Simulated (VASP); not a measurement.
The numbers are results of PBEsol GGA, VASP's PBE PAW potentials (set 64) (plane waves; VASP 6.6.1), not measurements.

VASP ran on this input.

### INCAR
```
LMAXMIX = 4   ! l cut-off of mixed one-centre charges
LWAVE = .False.
LASPH = .True.
LREAL = .False.   ! projection in real space or not
NSW = 40   ! most ionic steps
EDIFF = 1E-6
LCHARG = .False.
GGA = PS   ! PBEsol
PSTRESS = 300   ! kbar
ISIF = 3   ! ions, shape and volume
ISMEAR = 0   ! Gaussian
SYSTEM = ZnSe
ENCUT = 500   ! plane-wave cut-off (eV)
PREC = Accurate
IBRION = 2   ! conjugate gradients
EDIFFG = -0.02   ! ionic stop
ALGO = Normal   ! blocked Davidson
SIGMA = 0.05   ! width (eV)
NELM = 100
```

KPOINTS:
```
Automatic mesh
0
Gamma
9 9 9
0 0 0
```

POSCAR:
```
ZnSe
1
    0.0000000000     2.6419030234     2.6419030234
    2.6419030234     0.0000000000     2.6419030234
    2.6419030234     2.6419030234     0.0000000000
Zn Se
1 1
Direct
  0.0000000000   0.0000000000   0.0000000000
  0.2500000000   0.2500000000   0.2500000000
```

POTCAR, in this order: Zn Se (PBE.64 set). Program: vasp_std.

Energy and stress use the plane-wave basis of the starting cell.

Task: What does the run give for the energy per atom (σ→0), volume per atom?

Result: 
| Quantity | Result |
|---|---|
| energy per atom (σ→0) | -3.012 eV/atom |
| volume per atom | 17.36 Å^3/atom |

File OSZICAR:
```
...
       N       E                     dE             d eps       ncg     rms          rms(c)
DAV:   1    -0.602495917304E+01    0.11003E-01   -0.75003E-03  1110   0.228E+00    0.178E-01
DAV:   2    -0.602441435556E+01    0.54482E-03   -0.19783E-03  1085   0.162E+00    0.702E-02
DAV:   3    -0.602434950479E+01    0.64851E-04   -0.66759E-05  1105   0.149E-01    0.346E-02
DAV:   4    -0.602433066131E+01    0.18843E-04   -0.21718E-05  1080   0.636E-02    0.117E-02
DAV:   5    -0.602432946331E+01    0.11980E-05   -0.20982E-06   707   0.342E-02    0.305E-03
DAV:   6    -0.602432950461E+01   -0.41299E-07   -0.15822E-06   566   0.171E-02
   4 F= 0.47508854E+00 E0= 0.47508854E+00  d E =-.718650E-01
```

The compound is ZnSe in the zinc blende structure. This run relaxes it under an external pressure of 30 GPa, where zinc blende is no longer the stable phase: real ZnSe turns to the rock-salt structure at lower pressure. Symmetry was kept, so distortions that lower it aren't found.
